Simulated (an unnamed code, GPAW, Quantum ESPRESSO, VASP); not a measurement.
**Code comparison for TeO3 (C2/m, 8 atoms in the cell)**

Self-consistent single point.

```yaml
crystal:
  lattice:
    - [2.58459, -4.47419, 0.00000]
    - [2.58459, 4.47419, 0.00000]
    - [-1.63800, 0.00000, 4.80206]
  atoms:
    - { symbol: Te, position: [0.16645, 0.83355, 0.00000] }
    - { symbol: Te, position: [0.83355, 0.16645, 0.00000] }
    - { symbol: O, position: [0.05031, 0.42909, 0.77584] }
    - { symbol: O, position: [0.94969, 0.57091, 0.22416] }
    - { symbol: O, position: [0.57091, 0.94969, 0.22416] }
    - { symbol: O, position: [0.42909, 0.05031, 0.77584] }
    - { symbol: O, position: [0.19126, 0.19126, 0.22564] }
    - { symbol: O, position: [0.80874, 0.80874, 0.77436] }
```

All programs got the same cell, k-point mesh and kind of occupations (in the unnamed code's words: kpoints.mp_grid.grid = 4 4 4; scf.occupations.method = fermi_dirac; scf.occupations.width = 0.05 eV); potentials, basis and cutoffs are each program's usual ones.

```tsv
code	model	pressure (GPa)	largest force (eV/Å)	gap on the mesh (eV)	cutoff
Quantum ESPRESSO	PBEsol, GBRV 1.5 ultrasoft (PBESOL) pseudopotentials	17.58	1.942	2.350	40 Ry
VASP	PBEsol, VASP's PBE PAW potentials (set 64)	-1.24	0.478	2.305	400 eV
GPAW	PBEsol, GPAW PAW datasets PBEsol (made by gpaw-setup)	–	0.149	2.323	950 eV
unnamed code	PBEsol, default PAW files made with PBE	3.14	0.439	2.351	default
```

Size of the force on each atom (eV/Å): Sizes of forces hide their directions.

| code | Te1 | Te2 | O3 | O4 | O5 | O6 | O7 | O8 |
|---|---|---|---|---|---|---|---|---|
| Quantum ESPRESSO | 0.017 | 0.017 | 1.917 | 1.917 | 1.917 | 1.917 | 1.942 | 1.942 |
| VASP | 0.009 | 0.009 | 0.465 | 0.465 | 0.465 | 0.465 | 0.478 | 0.478 |
| GPAW | 0.007 | 0.007 | 0.143 | 0.143 | 0.143 | 0.143 | 0.149 | 0.149 |
| unnamed code | 0.008 | 0.008 | 0.430 | 0.430 | 0.430 | 0.430 | 0.439 | 0.439 |

A dash marks a value that a program does not give, or that is left out as unsure.

Gaps are read on the mesh.

The spread over the programs that give each value: pressure within 18.82 GPa; largest force within 1.793 eV/Å; gap on the mesh within 0.046 eV.

The starting cell comes from a database of computed structures (which also holds hypothetical and non-ambient phases and stackings), without a prior relaxation at this level. On the unnamed code's run: Spin-orbit coupling is off. In the base run, with a pressure of about 4 GPa the cell is away from its equilibrium volume at this level.

Problem. Why do the programs differ, and what cannot be compared?

Solution. Differences of this kind can come from the potentials, where these differ, and from what each basis and cutoff leave unconverged. The valence holds different numbers of electrons (Quantum ESPRESSO 48, VASP 48, GPAW 48, the unnamed code 68). The zero of total energies and Fermi levels follows the potentials and each program's conventions, so they are not compared here. The unnamed code's pressure is given at a fixed set of plane waves, as the other plane-wave codes print theirs; with its correction for the finite basis it is 3.85 GPa (the shift of 0.71 GPa shows how far the cutoff is from converged). The pressure of GPAW is left out: its cutoff lies under the one at which its stress was checked. In the force vectors, Quantum ESPRESSO (by 1.483) and GPAW (by 0.312) lie more than 0.08 eV/Å from the median of the plane-wave programs. Quantum ESPRESSO's pressure of 17.58 GPa stands apart as well. The number of valence electrons does not explain this, since VASP and GPAW also have 48. Its pseudopotentials or its cutoff of 40 Ry are the likely cause, which these runs cannot tell apart, so its pressure and forces should not be taken as what PBEsol gives for this cell.

VASP's run is marked for a possible Pulay error in its stress at this cutoff; no cutoff test was made.

Left out of this page: ABINIT, CP2K, FLEUR and SIESTA (not drawn, or without a comparable value).

Keys are those of the unnamed code.
